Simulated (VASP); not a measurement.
Level of theory: PBEsol GGA, VASP's PBE PAW potentials (set 64) (plane waves; VASP).

The input files of a VASP run:

### INCAR
```
SYSTEM = TlCl
PREC = Normal
ENCUT = 400
EDIFF = 1E-5
NELM = 100
ALGO = Fast
LREAL = .FALSE.
LASPH = .TRUE.
ISMEAR = 0
SIGMA = 0.05
GGA = PS
LMAXMIX = 4
LWAVE = .FALSE.
LCHARG = .FALSE.
NELMIN = 4
IBRION = 2
ISIF = 2
NSW = 20
EDIFFG = -0.03
```

File POSCAR:
```
TlCl
1.0
  3.7666397901   0.0000000000   0.0000000000
  0.0000000000   3.7666397901   0.0000000000
  0.0000000000   0.0000000000   3.7666397901
Tl Cl
1 1
Direct
  0.0000000000   0.0000000000   0.0000000000
  0.5000000000   0.5000000000   0.5000000000
```

KPOINTS:
```
Automatic mesh
0
Gamma
8 8 8
0 0 0
```

POTCAR, in this order: Tl_d Cl (PBE.64 set). Program: vasp_std.

Output of the run:

### OSZICAR
```
       N       E                     dE             d eps       ncg     rms          rms(c)
DAV:   1     0.790046596121E+02    0.79005E+02   -0.87975E+03  1052   0.101E+03
DAV:   2    -0.373257936250E+01   -0.82737E+02   -0.79863E+02  1220   0.222E+02
DAV:   3    -0.675044322663E+01   -0.30179E+01   -0.30136E+01  1058   0.392E+01
DAV:   4    -0.677139090202E+01   -0.20948E-01   -0.20946E-01  1208   0.400E+00
DAV:   5    -0.677167519784E+01   -0.28430E-03   -0.28429E-03  1142   0.437E-01    0.356E+00
RMM:   6    -0.649263752270E+01    0.27904E+00   -0.40269E-01   980   0.317E+00    0.218E+00
RMM:   7    -0.647300953340E+01    0.19628E-01   -0.10059E-01   980   0.148E+00    0.129E+00
RMM:   8    -0.647202502973E+01    0.98450E-03   -0.26760E-02   980   0.121E+00    0.408E-01
RMM:   9    -0.647002470460E+01    0.20003E-02   -0.32317E-03   980   0.372E-01    0.189E-01
RMM:  10    -0.646997828673E+01    0.46418E-04   -0.13685E-03   980   0.201E-01    0.226E-02
RMM:  11    -0.647000107144E+01   -0.22785E-04   -0.13363E-04   795   0.739E-02    0.364E-02
RMM:  12    -0.646999735338E+01    0.37181E-05   -0.22176E-05   659   0.304E-02
   1 F= -.64699974E+01 E0= -.64699974E+01  d E =-.647000E+01
```

OUTCAR:
```
------------------------ aborting loop because EDIFF is reached ----------------------------------------
  FORCE on cell =-STRESS in cart. coord.  units (eV):
  Direction    XX          YY          ZZ          XY          YZ          ZX
  --------------------------------------------------------------------------------------
  Total       -0.0156607     -0.0156607     -0.0156607      0.0000000      0.0000000      0.0000000
  in kB       -0.4695266     -0.4695266     -0.4695266      0.0000000      0.0000000      0.0000000
  external PRESSURE =      -0.4695266 kB  Pullay stress =       0.0000000 kB
  volume of cell :       53.44
      direct lattice vectors                 reciprocal lattice vectors
     3.766639790  0.000000000  0.000000000     0.265488620  0.000000000  0.000000000
     0.000000000  3.766639790  0.000000000     0.000000000  0.265488620  0.000000000
     0.000000000  0.000000000  3.766639790     0.000000000  0.000000000  0.265488620
  FREE ENERGIE OF THE ION-ELECTRON SYSTEM (eV)
  ---------------------------------------------------
  free  energy   TOTEN  =        -6.4699973534 eV

  energy  without entropy=       -6.4699973534  energy(sigma->0) =       -6.46999735

 reached required accuracy - stopping structural energy minimisation
```
(Selected blocks of OUTCAR.)

### OUTCAR
```
 val. band max:        3.2262069680   @ k =   0.5000   0.0000   0.0000

 cond. band min:       5.0187777744   @ k =   0.5000   0.0000   0.0000


 Fermi energy:         3.4425670417

 k-point     1 :       0.0000    0.0000    0.0000
  band No.  band energies     occupation
      1     -10.8942      2.00000
      2      -6.8107      2.00000
      3      -6.8107      2.00000
      4      -6.5216      2.00000
      5      -6.5216      2.00000
      6      -6.5216      2.00000
      7      -1.5475      2.00000
      8       1.4238      2.00000
      9       1.4238      2.00000
     10       1.4238      2.00000
     11      10.7486      0.00000
     12      10.7486      0.00000
     13      11.1638      0.00000
     14      11.1638      0.00000

 k-point     2 :       0.1250    0.0000    0.0000
  band No.  band energies     occupation
      1     -10.8520      2.00000
      2      -6.8080      2.00000
      3      -6.7805      2.00000
      4      -6.5367      2.00000
      5      -6.5367      2.00000
      6      -6.5203      2.00000
      7      -1.7317      2.00000
      8       1.4921      2.00000
      9       1.4921      2.00000
     10       1.5817      2.00000
     11       9.4195      0.00000
     12      10.8394      0.00000
     13      10.9424      0.00000
     14      10.9424      0.00000

 k-point     3 :       0.2500    0.0000    0.0000
  band No.  band energies     occupation
      1     -10.7461      2.00000
      2      -6.8014      2.00000
      3      -6.7103      2.00000
      4      -6.5727      2.00000
      5      -6.5727      2.00000
      6      -6.5170      2.00000
      7      -2.1379      2.00000
      8       1.6637      2.00000
      9       1.6637      2.00000
     10       2.0256      2.00000
     11       7.5730      0.00000
     12      10.4139      0.00000
     13      10.4139      0.00000
     14      11.0958      0.00000

 k-point     4 :       0.3750    0.0000    0.0000
  band No.  band energies     occupation
...
```

Unless said otherwise, spin-orbit coupling is left out, though it shifts the bands of the heavy elements here.

The compound is TlCl in the CsCl type structure. It was relaxed first, which changed the volume by -6 %.
